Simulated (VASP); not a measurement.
These are PBE GGA, VASP's PBE PAW potentials (set 64) (plane waves; VASP) values and carry that method's errors.

Input for VASP

**KPOINTS**
```
Automatic mesh
0
Gamma
7 7 7
0 0 0
```

### POSCAR
```
KI
1
    0.0000000000     3.5930912037     3.5930912037
    3.5930912037     0.0000000000     3.5930912037
    3.5930912037     3.5930912037     0.0000000000
K I
1 1
Direct
  0.0000000000   0.0000000000   0.0000000000
  0.5000000000   0.5000000000   0.5000000000
```

INCAR:
```
SYSTEM = KI
PREC = Accurate; ENCUT = 500; LREAL = .False.
LASPH = .True.
EDIFF = 1E-6; NELM = 100; ALGO = Normal
LMAXMIX = 4
ISMEAR = 0; SIGMA = 0.05
GGA = PE
IBRION = 2; NSW = 40; ISIF = 3
EDIFFG = -0.02; PSTRESS = 50
LWAVE = .False.; LCHARG = .False.
```

POTCAR, in this order: K_sv I (PBE.64 set). Program: vasp_std.

Output

File OSZICAR:
```
       N       E                     dE             d eps       ncg     rms          rms(c)
DAV:   1     0.924337838298E+02    0.92434E+02   -0.63503E+03   480   0.109E+03
DAV:   2     0.660329748962E+00   -0.91773E+02   -0.86365E+02   604   0.241E+02
DAV:   3    -0.538093311668E+01   -0.60413E+01   -0.60136E+01   620   0.579E+01
DAV:   4    -0.565331542289E+01   -0.27238E+00   -0.27215E+00   868   0.109E+01
DAV:   5    -0.565534969553E+01   -0.20343E-02   -0.20336E-02   632   0.803E-01    0.278E+00
DAV:   6    -0.556412731775E+01    0.91222E-01   -0.13123E-01   584   0.220E+00    0.203E+00
DAV:   7    -0.555811613365E+01    0.60112E-02   -0.13630E-01   604   0.205E+00    0.802E-01
DAV:   8    -0.556434409305E+01   -0.62280E-02   -0.14948E-02   628   0.881E-01    0.106E-01
DAV:   9    -0.556488954067E+01   -0.54545E-03   -0.11942E-03   612   0.218E-01    0.683E-02
DAV:  10    -0.556506986524E+01   -0.18032E-03   -0.18830E-04   612   0.963E-02    0.183E-02
DAV:  11    -0.556508770366E+01   -0.17838E-04   -0.34209E-05   592   0.375E-02    0.122E-02
DAV:  12    -0.556508920271E+01   -0.14990E-05   -0.49109E-06   588   0.173E-02    0.107E-02
DAV:  13    -0.556508962490E+01   -0.42219E-06   -0.10812E-06   452   0.683E-03
   1 F= -.26697858E+01 E0= -.26697858E+01  d E =-.266979E+01
       N       E                     dE             d eps       ncg     rms          rms(c)
DAV:   1    -0.100790309790E+02   -0.45139E+01   -0.10430E+02   620   0.962E+01    0.169E+01
DAV:   2    -0.627133259158E+01    0.38077E+01   -0.67313E+00   524   0.276E+01    0.562E+00
DAV:   3    -0.537322649062E+01    0.89811E+00   -0.27900E+00   920   0.130E+01    0.346E+00
DAV:   4    -0.537114954559E+01    0.20769E-02   -0.87282E-02   904   0.180E+00    0.228E+00
DAV:   5    -0.538594531215E+01   -0.14796E-01   -0.56995E-02   748   0.937E-01    0.282E-01
DAV:   6    -0.538646440402E+01   -0.51909E-03   -0.93988E-04   568   0.305E-01    0.623E-02
DAV:   7    -0.538652282972E+01   -0.58426E-04   -0.22492E-04   756   0.101E-01    0.373E-02
DAV:   8    -0.538652447241E+01   -0.16427E-05   -0.12059E-05   768   0.331E-02    0.148E-02
DAV:   9    -0.538652386237E+01    0.61004E-06   -0.64439E-07   396   0.888E-03
   2 F= -.30561689E+01 E0= -.30561689E+01  d E =-.386383E+00
       N       E                     dE             d eps       ncg     rms          rms(c)
DAV:   1    -0.542373223018E+01   -0.37208E-01   -0.24755E+00   604   0.157E+01    0.200E+00
DAV:   2    -0.534102003878E+01    0.82712E-01   -0.18772E-01   592   0.441E+00    0.872E-01
DAV:   3    -0.531562614563E+01    0.25394E-01   -0.88151E-02   820   0.247E+00    0.700E-01
DAV:   4    -0.531653768844E+01   -0.91154E-03   -0.22146E-03   636   0.524E-01    0.257E-01
DAV:   5    -0.531667179728E+01   -0.13411E-03   -0.20712E-03   772   0.250E-01    0.749E-02
DAV:   6    -0.531672179441E+01   -0.49997E-04   -0.47502E-05   792   0.459E-02    0.281E-02
DAV:   7    -0.531672668872E+01   -0.48943E-05   -0.55630E-06   608   0.220E-02    0.290E-03
DAV:   8    -0.531672672279E+01   -0.34074E-07   -0.20062E-07   364   0.442E-03
   3 F= -.30657898E+01 E0= -.30657898E+01  d E =-.396004E+00
```

### OUTCAR
```
------------------------ aborting loop because EDIFF is reached ----------------------------------------
  FORCE on cell =-STRESS in cart. coord.  units (eV):
  Direction    XX          YY          ZZ          XY          YZ          ZX
  --------------------------------------------------------------------------------------
  Total        2.2141382      2.2141382      2.2141382      0.0000000      0.0000000      0.0000000
  in kB       49.1825908     49.1825908     49.1825908      0.0000000      0.0000000      0.0000000
  external PRESSURE =      -0.8174092 kB  Pullay stress =      50.0000000 kB
  volume of cell :       72.13
      direct lattice vectors                 reciprocal lattice vectors
     0.000000000  3.303882818  3.303882818    -0.151337087  0.151337087  0.151337087
     3.303882818  0.000000000  3.303882818     0.151337087 -0.151337087  0.151337087
     3.303882818  3.303882818  0.000000000     0.151337087  0.151337087 -0.151337087
  FREE ENERGIE OF THE ION-ELECTRON SYSTEM (eV)
  ---------------------------------------------------
  free  energy   TOTEN  =        -5.3167267228 eV

  energy  without entropy=       -5.3167267228  energy(sigma->0) =       -5.31672672
  enthalpy is  TOTEN    =        -3.0657898066 eV   P V=        2.2509369162

 reached required accuracy - stopping structural energy minimisation
```
(Selected blocks of OUTCAR.)

**CONTCAR**
```
KI
   1.00000000000000
     0.0000000000000000    3.3038828181868443    3.3038828181868443
     3.3038828181868443    0.0000000000000000    3.3038828181868443
     3.3038828181868443    3.3038828181868443    0.0000000000000000
  K               I
     1     1
Direct
     0.0000000000000000    0.0000000000000000    0.0000000000000000
     0.5000000000000000    0.5000000000000000    0.5000000000000000
```

**OUTCAR**
```
 val. band max:        0.7903920954   @ k =   0.0000   0.0000   0.0000

 cond. band min:       5.2907956307   @ k =   0.0000   0.0000   0.0000


 Fermi energy:         1.0047656524

 k-point     1 :       0.0000    0.0000    0.0000
  band No.  band energies     occupation
      1     -27.4358      2.00000
      2     -10.9552      2.00000
      3     -10.9552      2.00000
      4     -10.9552      2.00000
      5     -10.0864      2.00000
      6       0.7904      2.00000
      7       0.7904      2.00000
      8       0.7904      2.00000
      9       5.2908      0.00000
     10       7.1186      0.00000
     11       7.1186      0.00000
     12       7.1186      0.00000

 k-point     2 :       0.1429    0.0000    0.0000
  band No.  band energies     occupation
      1     -27.4346      2.00000
      2     -11.0734      2.00000
      3     -10.9558      2.00000
      4     -10.9558      2.00000
      5      -9.9242      2.00000
      6       0.3280      2.00000
      7       0.6738      2.00000
      8       0.6738      2.00000
      9       5.8517      0.00000
     10       7.1044      0.00000
     11       7.3827      0.00000
     12       7.3827      0.00000

 k-point     3 :       0.2857    0.0000    0.0000
  band No.  band energies     occupation
      1     -27.4318      2.00000
      2     -11.2602      2.00000
      3     -10.9571      2.00000
      4     -10.9571      2.00000
      5      -9.6337      2.00000
      6      -0.4730      2.00000
      7       0.4357      2.00000
      8       0.4357      2.00000
      9       6.3253      0.00000
     10       7.9771      0.00000
     11       8.0649      0.00000
     12       8.0649      0.00000

 k-point     4 :       0.4286    0.0000    0.0000
  band No.  band energies     occupation
      1     -27.4296      2.00000
      2     -11.3734      2.00000
      3     -10.9581      2.00000
      4     -10.9581      2.00000
      5      -9.4322      2.00000
      6      -0.9942      2.00000
...
```

Energy and stress use the plane-wave basis of the starting cell. Unless said otherwise, spin-orbit coupling is left out, though it shifts the bands of the heavy elements here.

The compound is KI in the rock salt structure. This run relaxes it under an external pressure of 5 GPa, where real KI has already changed to the CsCl structure, so the rock salt phase here isn't the stable one. Symmetry was kept, so distortions that lower it aren't found.
